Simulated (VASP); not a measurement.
A convergence study with VASP on TiAl (space group no. 123 when undisturbed): a few settings are varied, all else stays as given below, so the limit is that of these other settings. One atom is moved off its site, so that forces are finite.

```yaml
crystal:
  lattice:
    - [2.84415, 0.00000, 0.00000]
    - [0.00000, 2.84415, 0.00000]
    - [0.00000, 0.00000, 4.09035]
  atoms:
    - { symbol: Ti, position: [0.00000, 0.00000, 0.01222] }
    - { symbol: Al, position: [0.50000, 0.50000, 0.50000] }
```

Level of theory: PBE GGA, VASP's PBE PAW potentials (set 64) (plane waves; VASP 6.6.1). The last row used: 300 eV cut-off, 17×17×12 Γ-centred mesh, tetrahedra with Blöchl corrections, potentials Ti_sv Al.

| setting | E (eV/atom) | pressure (GPa) | largest force (eV/Å) | irreducible k-points |
|---|---|---|---|---|
| 5×5×4 mesh | -6.1569 | -1.66 | 0.162 | 18 |
| 6×6×4 mesh | -6.1841 | -1.91 | 0.228 | 30 |
| 7×7×5 mesh | -6.1857 | -2.11 | 0.249 | 30 |
| 9×9×7 mesh | … | … | … | 60 |
| 11×11×8 mesh | -6.1845 | -2.11 | 0.261 | 105 |
| 14×14×10 mesh | … | -2.11 | … | 216 |
| 17×17×12 mesh | -6.1826 | -2.13 | 0.259 | 315 |

Question: Complete the blanks.

Answer: 
- 14×14×10 mesh, E (eV/atom): -6.1823
- 14×14×10 mesh, largest force (eV/Å): 0.258
- 9×9×7 mesh, E (eV/atom): -6.1820
- 9×9×7 mesh, pressure (GPa): -2.08
- 9×9×7 mesh, largest force (eV/Å): 0.248

Left out are rungs that failed or repeat a setting and relaxations that didn't move; long series are thinned to 24 rows.

The structure is a typed TiAl crystal (space group no. 123). The cell was not relaxed at this level, it is distorted from the ideal structure. The electron count is odd and the run is not spin-polarised, which forces a metal.
